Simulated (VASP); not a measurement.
Write the native input for VASP 6.6.1 that does the following.

```
Task                   : single point
Functional             : PBE
Potentials or basis    : VASP PAW PBE potentials, release 64 (Ta_pv, P)
Cutoff                 : 520 eV
k mesh                 : 4 × 4 × 4
Occupations            : gaussian, width 0.1 eV
Spin                   : no spin polarisation
Dipole correction      : no
Further INCAR settings : ALGO = Normal; EDIFF = 1e-07; NBANDS = 54
```

The structure of Ta3P2 lies in POSCAR:

```
Ta3P2
1.0
    0.0000000000      4.1647923857      6.3195465003
    3.8922082144      0.0000000000      6.3195465003
    3.8922082144      4.1647923857      0.0000000000
Ta P
6 4
Direct
    0.7197000000      0.1333000000      0.2803000000
    0.8667000000      0.2803000000      0.1333000000
    0.2803000000      0.8667000000      0.7197000000
    0.1333000000      0.7197000000      0.8667000000
    0.8519000000      0.8519000000      0.1481000000
    0.1481000000      0.1481000000      0.8519000000
    0.7180000000      0.2820000000      0.7180000000
    0.2820000000      0.7180000000      0.2820000000
    0.2500000000      0.2500000000      0.2500000000
    0.7500000000      0.7500000000      0.7500000000
```

The cell was built by a generator and needn't be a form met in nature.

These files were run (other wordings do the same):

INCAR

```
  ALGO = Normal
  EDIFF = 1E-7
  ENCUT = 520
  GGA = PE
  ISIF = 2
  ISMEAR = 0
  LASPH = True
  LCHARG = True
  LELF = True
  LREAL = False
  LVHAR = True
  LWAVE = False
  NBANDS = 54
  NELM = 60
  PREC = Accurate
  SIGMA = 0.1
```

KPOINTS

```
k-points
0
Gamma
  4 4 4
```

Potentials or basis: VASP PAW PBE potentials, release 64 (Ta_pv, P).

Launch:

```sh
$ cat potpaw_PBE.64/Ta_pv/POTCAR potpaw_PBE.64/P/POTCAR > POTCAR
$ mpirun -np 1 vasp_std > vasp.out
```

Results of the run:

```yaml
Pressure: 65.1 GPa
Largest_force: 26.932 eV/Å
Band_gap_on_the_k_mesh: none (metal or under the smearing width)
```

Caveat: the pressure on the cell as given is tens of GPa; forces of over 1 eV/Å show positions far from the minimum, so gaps and moduli don't describe the material at rest.

Run time: 3.7 min on 1 thread of Intel(R) Xeon(R) Platinum 8488C (Sapphire Rapids), on a shared host, peak memory 0.43 GiB.
